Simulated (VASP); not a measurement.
VASP runs on As (a7) share one base input (PBE GGA, plane waves, VASP's PBE PAW potentials (set 64)) and change the settings named in each case.

### INCAR
```
! general
SYSTEM   =  As
PREC     =  Accurate
ENCUT    =  400
LREAL    =  F
LASPH    =  T

! electronic loop
EDIFF    =  1E-6
NELM     =  100
ALGO     =  Normal
LMAXMIX  =  4

! smearing
ISMEAR   =  1
SIGMA    =  0.1

! functional
GGA      =  PE

! ions
ISIF     =  2

! output
LWAVE    =  F
LCHARG   =  F
```

**POSCAR**
```
As
1
    3.7539710000    -1.9176000000     0.0000000000
    3.7539710000     1.9176000000     0.0000000000
    2.7744240000     0.0000000000     3.1736500000
As
2
Direct
  0.2270000000   0.2270000000   0.2270000000
  0.7730000000   0.7730000000   0.7730000000
```

**KPOINTS**
```
Automatic mesh
0
Gamma
10 10 10
0 0 0
```

POTCAR, in this order: As (PBE.64 set). Program: vasp_std.

```json
[
 {"change": "base run", "pressure (GPa)": "-0.90", "largest force (eV/Å)": "0.089", "electronic steps": "10"},
 {"change": "EDIFF = 1E-2", "pressure (GPa)": "-0.05", "largest force (eV/Å)": "0.103", "electronic steps": "6"},
 {"change": "EDIFF = 1E-3", "pressure (GPa)": "-0.92", "largest force (eV/Å)": "0.094", "electronic steps": "8"},
 {"change": "EDIFF = 1E-4", "pressure (GPa)": "-0.90", "largest force (eV/Å)": "0.091", "electronic steps": "9"},
 {"change": "EDIFF = 1E-5", "pressure (GPa)": "-0.90", "largest force (eV/Å)": "0.089", "electronic steps": "10"},
 {"change": "EDIFF = 1E-8", "pressure (GPa)": "-0.91", "largest force (eV/Å)": "0.089", "electronic steps": "14"}
]
```

At EDIFF = 1E-2 the electronic loop stops before the density is self-consistent. The pressure of -0.05 GPa is then an artefact, against -0.90 GPa in the base run, and the largest force is off too. From 1E-4 on, the pressure holds to about 0.01 GPa.

Left out are runs that ran out of time, are held back, or changed the cell or the kind of run, fixed moments of cells without a moment, rows past the twelfth, gaps on odd meshes, pressures of charged cells and columns that move by less than the noise.

The compound is As in the a7 structure. The cell was not relaxed at this level, forces remain on its atoms.
